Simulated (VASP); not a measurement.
# ScPt (P6_3/mmc) in VASP: further runs, part 2 of 2

VASP 6.6.1. The steps go on from the part before.

## Step 3: Single point, PBE

Contents of INCAR:

```
SYSTEM = ScPt
ALGO = Normal
EDIFF = 1E-6
ENCUT = 500
GGA = PE
GGA_COMPAT = .FALSE.
ISIF = 2
ISMEAR = 1
LASPH = .TRUE.
LCHARG = .FALSE.
LREAL = .FALSE.
LWAVE = .FALSE.
NBANDS = 29
NELM = 120
PREC = Accurate
SIGMA = 0.005
```

Contents of KPOINTS:

```
k-points
0
G
  6 6 3
  0 0 0
```

Contents of POSCAR:

```
ScPt
1.0
    3.5812620000      0.0000000000      0.0000000000
   -1.7906310000      3.1014670000      0.0000000000
    0.0000000000      0.0000000000      5.8514800000
Sc Pt
2 2
Direct
    0.0000000000      0.0000000000      0.0000000000
    0.0000000000      0.0000000000      0.5000000000
    0.3333300000      0.6666700000      0.2500000000
    0.6666600000      0.3333300000      0.7500000000
```

Potentials or basis: VASP PAW PBE potentials, release 64 (Sc_sv, Pt).

Command:

```sh
$ cat potpaw_PBE.64/Sc_sv/POTCAR potpaw_PBE.64/Pt/POTCAR > POTCAR
$ mpirun -np 1 vasp_std > vasp.out
```

OUTCAR:

```text
SYSTEM = ScPt
   EDIFF = 1E-6
   ENCUT = 500
   GGA = PE
   ISIF = 2
   ISMEAR = 1
   LASPH = .TRUE.
   LREAL = .FALSE.
   NELM = 120
   PREC = Accurate

 ion  position               nearest neighbor table
   1  0.000  0.000  0.000-   3 2.53   4 2.53   4 2.53   3 2.53   4 2.53   3 2.53   2 2.93   2 2.93

   2  0.000  0.000  0.500-   3 2.53   4 2.53   4 2.53   3 2.53   4 2.53   3 2.53   1 2.93   1 2.93

   3  0.333  0.667  0.250-   1 2.53   2 2.53   1 2.53   2 2.53   1 2.53   2 2.53
   4  0.667  0.333  0.750-   1 2.53   2 2.53   1 2.53   2 2.53   1 2.53   2 2.53

  LATTYP: Found a hexagonal cell.
 ALAT       =     3.5812620000
 C/A-ratio  =     1.6339156420

  Lattice vectors:

 A1 = (   3.5812620000,   0.0000000000,   0.0000000000)
 A2 = (  -1.7906310000,   3.1014670000,   0.0000000000)
 A3 = (   0.0000000000,   0.0000000000,   5.8514800000)

Analysis of symmetry for initial positions (statically):
=====================================================================
 Subroutine PRICEL returns:
 Original cell was already a primitive cell.

 Routine SETGRP: Setting up the symmetry group for a
[... 174 lines left out ...]

 E-fermi :   8.4147     XC(G=0): -12.2223

 val. band max:        8.4131757893   @ k =   0.5000   0.3333   0.3333
 cond. band min:       8.7360380141   @ k =   0.1667   0.0000   0.3333
 fundamental gap:      0.3228622248
 Fermi energy:         8.4147255571

 k-point     1 :       0.0000    0.0000    0.0000
  band No.  band energies     occupation
      1     -40.3639      2.00000
      2     -40.2739      2.00000
      3     -19.4775      2.00000
      4     -19.0531      2.00000
      5     -19.0531      2.00000
      6     -18.9930      2.00000
[... 757 lines left out ...]
     28      12.0400      0.00000
     29      12.7117      0.00000

 [... further k-points ...]

------------------------ aborting loop because EDIFF is reached ----------------------------------------

  FORCE on cell =-STRESS in cart. coord.  units (eV):
  Direction    XX          YY          ZZ          XY          YZ          ZX
  --------------------------------------------------------------------------------------
  -------------------------------------------------------------------------------------
  Total       14.9672782     14.9673717     19.8863797      0.0000000      0.0000000      0.0000000
  in kB      368.9643701    368.9666748    490.2271115      0.0000000      0.0000000      0.0000000
  external PRESSURE =     409.3860521 kB  Pullay stress =       0.0000000 kB

 VOLUME and BASIS-vectors are now :
 -----------------------------------------------------------------------------
  energy-cutoff  :      500.00
  volume of cell :       64.99
      direct lattice vectors                 reciprocal lattice vectors
     3.581262000  0.000000000  0.000000000     0.279231176  0.161214032  0.000000000
    -1.790631000  3.101467000  0.000000000     0.000000000  0.322428064  0.000000000
     0.000000000  0.000000000  5.851480000     0.000000000  0.000000000  0.170896935

 POSITION                                       TOTAL-FORCE (eV/Angst)
 -----------------------------------------------------------------------------------
      0.00000      0.00000      0.00000        -0.000147      0.000000      0.000000
      0.00000      0.00000      2.92574        -0.000147      0.000000      0.000000
     -0.00002      2.06766      1.46287         0.000147      0.000083      0.000000
      1.79061      1.03381      4.38861         0.000147     -0.000083      0.000000
 -----------------------------------------------------------------------------------
    total drift:                                0.000279      0.000000     -0.000000

  FREE ENERGIE OF THE ION-ELECTRON SYSTEM (eV)
  ---------------------------------------------------
  free  energy   TOTEN  =       -26.6238706766 eV

  energy  without entropy=      -26.6236414480  energy(sigma->0) =      -26.62379427
```

OSZICAR:

```text
N       E                     dE             d eps       ncg     rms          rms(c)
DAV:   1     0.520237536695E+03    0.52024E+03   -0.19078E+04  1516   0.154E+03
DAV:   2     0.298483626866E+02   -0.49039E+03   -0.47795E+03  1516   0.516E+02
DAV:   3    -0.258721117776E+02   -0.55720E+02   -0.52049E+02  2467   0.153E+02
DAV:   4    -0.280388760991E+02   -0.21668E+01   -0.21515E+01  2416   0.371E+01
DAV:   5    -0.280545614416E+02   -0.15685E-01   -0.15675E-01  2353   0.387E+00    0.188E+01
DAV:   6    -0.268784340478E+02    0.11761E+01   -0.25802E+00  2246   0.187E+01    0.867E+00
DAV:   7    -0.266644892639E+02    0.21394E+00   -0.10308E+00  1811   0.700E+00    0.202E+00
DAV:   8    -0.266287341489E+02    0.35755E-01   -0.16201E-01  2298   0.392E+00    0.622E-01
DAV:   9    -0.266240317782E+02    0.47024E-02   -0.23417E-02  2114   0.166E+00    0.224E-01
DAV:  10    -0.266238929645E+02    0.13881E-03   -0.87761E-04  2379   0.317E-01    0.817E-02
DAV:  11    -0.266238718667E+02    0.21098E-04   -0.26133E-04  2323   0.160E-01    0.128E-02
DAV:  12    -0.266238717051E+02    0.16157E-06   -0.13982E-05  2121   0.298E-02    0.463E-03
DAV:  13    -0.266238706777E+02    0.10274E-05   -0.65398E-07  1069   0.869E-03    0.108E-03
DAV:  14    -0.266238706766E+02    0.10923E-08   -0.24654E-07   974   0.621E-03
   1 F= -.26623871E+02 E0= -.26623794E+02  d E =-.229229E-03
```

It took 62 s on 1 thread of Intel Xeon (Emerald Rapids), shared host; peak memory 0.21 GiB.

What came out:

| Property | Result |
| --- | --- |
| Free energy | -26.6239 eV |
| Pressure | 40.9 GPa |
| Band gap on the k mesh | zero (bands 21 and 22 overlap by 1.81 eV) |

Caveat: the stress differs along the axes, from 37 to 49 GPa; spin-orbit coupling is left out, which moves the levels of the heavy elements.

## Step 4: Single point, PBE+U

Contents of INCAR:

```
PREC = Accurate ; ENCUT = 500
EDIFF = 1E-6 ; ISMEAR = -1
SIGMA = 0.1 ; LREAL = False
LASPH = True ; NELM = 200
ALGO = Normal ; ISIF = 2
LWAVE = False ; LCHARG = False
LMAXMIX = 4 ; LDAU = True
LDAUTYPE = 2 ; LDAUL = -1 2
LDAUU = 0 8 ; LDAUJ = 0 0
LDAUPRINT = 1 ; GGA = PE
NBANDS = 29 ; GGA_COMPAT = False
```

Contents of KPOINTS:

```
Automatic mesh
0
Gamma
  6 6 3
```

POSCAR is that of step 3.

Command:

```sh
$ cat potpaw_PBE.64/Sc_sv/POTCAR potpaw_PBE.64/Pt/POTCAR > POTCAR
$ mpirun -np 1 vasp_std > vasp.out
```

Wall time 73 s (1 thread of Intel Xeon 8481C, shared host); peak memory 0.2 GiB.

Results (log left out):

```yaml
Free_energy: -18.2352 eV
Pressure: 28.3 GPa
Band_gap_on_the_k_mesh: zero (bands 21 and 22 overlap by 1.62 eV)
```

Stress tensor (GPa, compression positive):
```
24.06  0.00  0.00
 0.00 24.06  0.00
 0.00  0.00 36.88
```

Levels at points of the mesh, in eV from the Fermi level:
```tsv
k point	band 18	band 19	band 20	band 21	band 22	band 23	band 24	band 25
(0.00, 0.00, 0.00)	-5.12	-5.12	-1.98	-1.03	0.79	0.79	1.60	2.82
(0.50, 0.00, 0.00)	-4.91	-3.33	-1.69	-1.62	0.65	0.99	1.79	2.59
(0.00, 0.50, 0.00)	-4.91	-3.33	-1.69	-1.62	0.65	0.99	1.79	2.59
```

Eigenvalues of the final occupation matrices:
| site | spin | trace | eigenvalues |
| --- | --- | --- | --- |
| site 3 d | 1 | 4.68 | 0.91 0.93 0.93 0.95 0.95 |
| site 3 d | 2 | 4.68 | 0.91 0.93 0.93 0.95 0.95 |
| site 4 d | 1 | 4.68 | 0.91 0.93 0.93 0.95 0.95 |
| site 4 d | 2 | 4.68 | 0.91 0.93 0.93 0.95 0.95 |

Caveat: the stress differs along the axes, from 24 to 37 GPa; spin-orbit coupling is left out, which moves the levels of the heavy elements; U without spin polarisation on a metal has little footing; the U is typed as a test and isn't derived for this compound.

## Step 5: The runs side by side

```csv
level,U,smearing,gap on the mesh (eV),pressure (GPa)
PBE,-,fermi-dirac 0.1 eV,none,41.0
PBE,-,methfessel-paxton 0.005 eV,none,40.9
PBE+U,Pt d U = 8.0 eV,fermi-dirac 0.1 eV,none,28.3
```

Alike in all rows: task single point; potentials or basis VASP PAW PBE potentials, release 64 (Sc_sv, Pt); no spin polarisation; cell as given; k mesh 6 × 6 × 3; cutoff (eV) 500.

The pressure there spans 28.3 GPa (PBE+U) to 41.0 GPa (PBE); a positive pressure means that this level wants a larger cell, a negative one a smaller.

Caveats: spin-orbit coupling is left out, which moves the levels of the heavy elements; the stress differs along the axes, from 37 to 49 GPa (at least some runs); the stress differs along the axes, from 24 to 37 GPa (at least some runs); U without spin polarisation on a metal has little footing (at least some runs); the U is typed as a test and isn't derived for this compound (at least some runs).

Total energies depend on the potentials used, so only differences within one code and one set of settings carry meaning.

The gap in the log of VASP goes by the Fermi energy; the results here count the filled bands.